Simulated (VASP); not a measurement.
# YbSn (P4/mmm) in VASP: notebook, part 2 of 2

VASP 6.6.1. Earlier steps stand in the parts before.

### Step 3. Single point, PBEsol

The input, INCAR:

```
PREC = Accurate
ENCUT = 520
EDIFF = 1E-7
ISMEAR = 0
SIGMA = 0.1
LREAL = False
LASPH = True
NELM = 100
ALGO = Normal
ISIF = 2
LWAVE = False
LCHARG = False
GGA = PS
NBANDS = 26
```

The input, KPOINTS:

```
regular mesh
0
Gamma
  12 12 10
```

The input, POSCAR:

```
YbSn
1.0
    3.3987954699      0.0000000000      0.0000000000
    0.0000000000      3.3987954699      0.0000000000
    0.0000000000      0.0000000000      4.3989803339
Yb Sn
1 1
Direct
    0.0000000000      0.0000000000      0.0000000000
    0.5000000000      0.5000000000      0.5000000000
```

Potentials or basis: VASP PAW PBE potentials, release 64 (Yb, Sn_d).

Run with:

```
$ cat potpaw_PBE.64/Yb/POTCAR potpaw_PBE.64/Sn_d/POTCAR > POTCAR
$ mpirun -np 1 vasp_std > vasp.out
```

OUTCAR:

```text
PREC = Accurate
   ENCUT = 520
   EDIFF = 1E-7
   ISMEAR = 0
   LREAL = False
   LASPH = True
   NELM = 100
   ISIF = 2
   GGA = PS

 ion  position               nearest neighbor table
   1  0.000  0.000  0.000-   2 3.26   2 3.26   2 3.26   2 3.26   2 3.26   2 3.26   2 3.26   2 3.26

   2  0.500  0.500  0.500-   1 3.26   1 3.26   1 3.26   1 3.26   1 3.26   1 3.26   1 3.26   1 3.26

  LATTYP: Found a simple tetragonal cell.
 ALAT       =     3.3987954699
 C/A-ratio  =     1.2942762731

  Lattice vectors:

 A1 = (   3.3987954699,   0.0000000000,   0.0000000000)
 A2 = (   0.0000000000,   3.3987954699,   0.0000000000)
 A3 = (   0.0000000000,   0.0000000000,   4.3989803339)

Analysis of symmetry for initial positions (statically):
=====================================================================
 Subroutine PRICEL returns:
 Original cell was already a primitive cell.

 Routine SETGRP: Setting up the symmetry group for a
 simple tetragonal supercell.

 Subroutine GETGRP returns: Found 16 space group operations
 (whereof 16 operations were pure point group operations)
 out of a pool of 16 trial point group operations.

The static configuration has the point symmetry D_4h.

Analysis of symmetry for dynamics (positions and initial velocities):
=====================================================================
 Subroutine PRICEL returns:
 Original cell was already a primitive cell.

 Routine SETGRP: Setting up the symmetry group for a
 simple tetragonal supercell.

 Subroutine GETGRP returns: Found 16 space group operations
 (whereof 16 operations were pure point group operations)
 out of a pool of 16 trial point group operations.

The dynamic configuration has the point symmetry D_4h.

 Subroutine INISYM returns: Found 16 space group operations
 (whereof 16 operations are pure point group operations),
 and found     1 'primitive' translations

----------------------------------------------------------------------------------------

                                     Primitive cell

  volume of cell :      50.8162

  direct lattice vectors                    reciprocal lattice vectors
     3.398795470  0.000000000  0.000000000     0.294221882  0.000000000  0.000000000
     0.000000000  3.398795470  0.000000000     0.000000000  0.294221882  0.000000000
     0.000000000  0.000000000  4.398980334     0.000000000  0.000000000  0.227325408

  length of vectors
     3.398795470  3.398795470  4.398980334     0.294221882  0.294221882  0.227325408

  position of ions in fractional coordinates (direct lattice)
     0.000000000  0.000000000  0.000000000
     0.500000000  0.500000000  0.500000000

  ion indices of the primitive-cell ions
   primitive index   ion index
                 1           1
                 2           2

----------------------------------------------------------------------------------------

 KPOINTS: regular mesh

Automatic generation of k-mesh.
 Grid dimensions read from file:
 generate k-points for:   12   12   10

 Generating k-lattice:

  Cartesian coordinates                     Fractional coordinates (reciprocal lattice)
     0.024518490  0.000000000  0.000000000     0.083333333  0.000000000  0.000000000
     0.000000000  0.024518490  0.000000000     0.000000000  0.083333333  0.000000000
     0.000000000  0.000000000  0.022732541     0.000000000  0.000000000  0.100000000

  Length of vectors
     0.024518490  0.024518490  0.022732541

  Shift w.r.t. Gamma in fractional coordinates (k-lattice)
     0.000000000  0.000000000  0.000000000

 Subroutine IBZKPT returns following result:
 ===========================================

 Found    168 irreducible k-points:

 Following reciprocal coordinates:
            Coordinates               Weight
  0.000000  0.000000  0.000000      1.000000
  0.083333  0.000000  0.000000      4.000000
  0.166667  0.000000  0.000000      4.000000
  0.250000  0.000000  0.000000      4.000000
  0.333333  0.000000  0.000000      4.000000
  0.416667  0.000000  0.000000      4.000000
[... 16 lines left out ...]
  0.333333  0.333333  0.000000      4.000000
  0.416667  0.333333  0.000000      8.000000
 [... further k-points ...]
   k-points           NKPTS =    168   k-points in BZ     NKDIM =    168   number of bands    NBANDS=     26
   number of dos      NEDOS =    301   number of ions     NIONS =      2
   total plane-waves  NPLWV =  28224
   dimension x,y,z NGX =    28 NGY =   28 NGZ =   36
   dimension x,y,z NGXF=    56 NGYF=   56 NGZF=   72
   ions per type =               1   1
   NGX,Y,Z   is equivalent  to a cutoff of  13.70, 13.70, 13.61 a.u.
   NGXF,Y,Z  is equivalent  to a cutoff of  27.39, 27.39, 27.21 a.u.
 SYSTEM =  unknown system
   PREC   = accura    normal or accurate (medium, high low for compatibility)
   ISTART =      0    job   : 0-new  1-cont  2-samecut
   ICHARG =      2    charge: 1-file 2-atom 10-const
   ISPIN  =      1    spin polarized calculation?
   LNONCOLLINEAR =      F non collinear calculations
   LSORBIT =      F    spin-orbit coupling
   LASPH  =      T    aspherical Exc in radial PAW
   ENCUT  =  520.0 eV  38.22 Ry    6.18 a.u.   6.32  6.32  8.18*2*pi/ulx,y,z
   NELM   =    100;   NELMIN=  2; NELMDL= -5     # of ELM steps
   EDIFF  = 0.1E-06   stopping-criterion for ELM
   LREAL  =      F    real-space projection
   EDIFFG = 0.1E-05   stopping-criterion for IOM
   NSW    =      0    number of steps for IOM
   IBRION =     -1    ionic relax: 0-MD 1-quasi-New 2-CG
   NFREE  =      0    steps in history (QN), initial steepest desc. (CG)
   ISIF   =      2    stress and relaxation
   ISYM   =      2    0-nonsym 1-usesym 2-fastsym
   POTIM  = 0.5000    time-step for ionic-motion
   TEBEG  =    0.0;   TEEND  =   0.0 temperature during run
   PSTRESS=    0.0 pullay stress
   NELECT =      38.0000    total number of electrons
   NUPDOWN=      -1.0000    fix difference up-down
   EMIN   =  10.00;   EMAX   =-10.00  energy-range for DOS
   EFERMI =   0.00;   METHOD = LEGACY
   ISMEAR =     0;   SIGMA  =   0.10  broadening in eV -4-tet -1-fermi 0-gaus
   EFERMI_NEDOS =   21; number of points for ismear=-14 and -15
   IALGO  =     38    algorithm
   IMIX   =      4    mixing-type and parameters
     AMIX     =   0.40;   BMIX     =  1.00
     AMIX_MAG =   1.60;   BMIX_MAG =  1.00
  volume/ion in A,a.u.               =      25.41       171.46
  Fermi-wavevector in a.u.,A,eV,Ry     =   1.485942  2.808024 30.042005  2.208025
  Thomas-Fermi vector in A             =   2.599291
   LORBIT       =      0    0 simple, 1 ext, 2 COOP (PROOUT), +10 PAW based schemes
   GGA     = PS    functional components
   LHFCALC =     F    Hartree Fock is set to
   AEXX    =    0.0000 exact exchange contribution
   IVDW    =     0    specifies the selected vdW correction
   LEPSILON=     F    determine dielectric tensor
   LRPA    =     F    only Hartree local field effects (RPA)
 non-spin polarized calculation
 Gauss-broadening in eV      SIGMA  =   0.10
  energy-cutoff  :      520.00
  volume of cell :       50.82
 maximum number of plane-waves:      1388
 NGX is ok and might be reduce to    28
   NGX = 13   NGY = 13   NGZ = 17

 number of electron      37.9999991 magnetization

 Free energy of the ion-electron system (eV)
  ---------------------------------------------------
  ext. energy  EPLUGINS =         0.00000000
  ---------------------------------------------------
  free energy    TOTEN  =        -9.56909095 eV

  energy without entropy =       -9.56131175  energy(sigma->0) =       -9.56520135

 E-fermi :   5.7233     XC(G=0): -11.0136

 val. band max:        5.7188027271   @ k =   0.3333   0.3333   0.1000
 cond. band min:       5.7312841896   @ k =   0.3333   0.2500   0.1000
 fundamental gap:      0.0124814626
 Fermi energy:         5.7233006048

 k-point     1 :       0.0000    0.0000    0.0000
  band No.  band energies     occupation
      1     -45.9052      2.00000
      2     -18.2526      2.00000
      3     -18.0754      2.00000
      4     -18.0754      2.00000
      5     -15.4331      2.00000
      6     -15.2984      2.00000
[... 18 lines left out ...]
     25      11.0574      0.00000
     26      12.2754      0.00000

 k-point     2 :       0.0833    0.0000    0.0000
  band No.  band energies     occupation
      1     -45.9040      2.00000
      2     -18.2503      2.00000
      3     -18.1065      2.00000
      4     -18.0731      2.00000
      5     -15.4261      2.00000
      6     -15.3007      2.00000
[... 18 lines left out ...]
     25      11.7562      0.00000
[... 608 lines left out ...]
     25      11.6158      0.00000
     26      11.9329      0.00000

 k-point    24 :       0.4167    0.3333    0.0000
  band No.  band energies     occupation
      1     -45.8746      2.00000
      2     -18.4378      2.00000
      3     -18.3521      2.00000
      4     -18.1714      2.00000
      5     -15.3781      2.00000
      6     -15.3017      2.00000
[... 18 lines left out ...]
     25      11.1653      0.00000
     26      12.3415      0.00000

 [... further k-points ...]
[... 5 lines left out ...]
  --------------------------------------------------------------------------------------
  -------------------------------------------------------------------------------------
  Total       -0.0876625     -0.0876625     -0.1144122      0.0000000     -0.0000000     -0.0000000
  in kB       -2.7639007     -2.7639007     -3.6072869      0.0000000     -0.0000000     -0.0000000
  external PRESSURE =      -3.0450294 kB  Pullay stress =       0.0000000 kB

 VOLUME and BASIS-vectors are now :
 -----------------------------------------------------------------------------
  energy-cutoff  :      520.00
  volume of cell :       50.82
      direct lattice vectors                 reciprocal lattice vectors
     3.398795470  0.000000000  0.000000000     0.294221882  0.000000000  0.000000000
     0.000000000  3.398795470  0.000000000     0.000000000  0.294221882  0.000000000
     0.000000000  0.000000000  4.398980334     0.000000000  0.000000000  0.227325408

 POSITION                                       TOTAL-FORCE (eV/Angst)
 -----------------------------------------------------------------------------------
      0.00000      0.00000      0.00000         0.000000      0.000000      0.000000
      1.69940      1.69940      2.19949         0.000000      0.000000      0.000000
 -----------------------------------------------------------------------------------
    total drift:                               -0.000000      0.000000      0.000000

  FREE ENERGIE OF THE ION-ELECTRON SYSTEM (eV)
  ---------------------------------------------------
  free  energy   TOTEN  =        -9.5690909493 eV

  energy  without entropy=       -9.5613117523  energy(sigma->0) =       -9.56520135
```

OSZICAR:

```text
N       E                     dE             d eps       ncg     rms          rms(c)
DAV:   1     0.257914005641E+03    0.25791E+03   -0.15407E+04 11958   0.918E+03
DAV:   2     0.310848235913E+02   -0.22683E+03   -0.22005E+03 11562   0.828E+02
DAV:   3    -0.517222961290E+01   -0.36257E+02   -0.35666E+02 11946   0.182E+02
[... 21 lines left out ...]
DAV:  25    -0.956909091007E+01    0.13251E-06   -0.35393E-06 15716   0.499E-02    0.386E-02
DAV:  26    -0.956909114061E+01   -0.23054E-06   -0.80478E-07 12606   0.144E-02    0.281E-02
DAV:  27    -0.956909127822E+01   -0.13761E-06   -0.77640E-08  5334   0.120E-02    0.161E-02
DAV:  28    -0.956909097697E+01    0.30126E-06   -0.28655E-07  8258   0.201E-02    0.996E-03
DAV:  29    -0.956909094934E+01    0.27627E-07   -0.56195E-08  6398   0.716E-03
   1 F= -.95690909E+01 E0= -.95652014E+01  d E =-.777920E-02
```

Wall time 5.7 min (1 thread of Intel Xeon Platinum 8488C (Sapphire Rapids), shared host); peak memory 0.37 GiB.

What came out:

```yaml
Free_energy: -9.5691 eV
Pressure: -0.3 GPa
Band_gap_on_the_k_mesh: zero (bands 19 and 20 overlap by 1.32 eV)
```

Levels at points of the mesh, in eV from the Fermi level:
```
           k point  band 15  band 16  band 17  band 18  band 19  band 20  band 21  band 22  band 23  band 24
(0.00, 0.00, 0.00)    -0.46    -0.43    -0.43    -0.43    -0.01     0.58     3.64     3.64     4.93     4.93
(0.50, 0.00, 0.00)    -0.46    -0.45    -0.40    -0.37    -0.36     1.00     2.52     4.56     5.38     6.05
(0.50, 0.50, 0.00)    -0.46    -0.38    -0.36    -0.29    -0.29     0.28     1.82     1.82     2.69     2.76
(0.00, 0.00, 0.50)    -0.45    -0.43    -0.38    -0.38     0.81     1.94     1.94     3.17     6.55     6.98
(0.50, 0.00, 0.50)    -0.47    -0.47    -0.45    -0.39    -0.35    -0.35     3.81     4.20     4.67     5.37
(0.50, 0.50, 0.50)    -0.47    -0.41    -0.41    -0.41    -0.38    -0.34     3.23     4.07     4.07     4.35
```

Caveat: the PAW data sets were made with another functional, which shifts forces and pressure a little; spin-orbit coupling is left out, which moves the levels of the heavy elements.
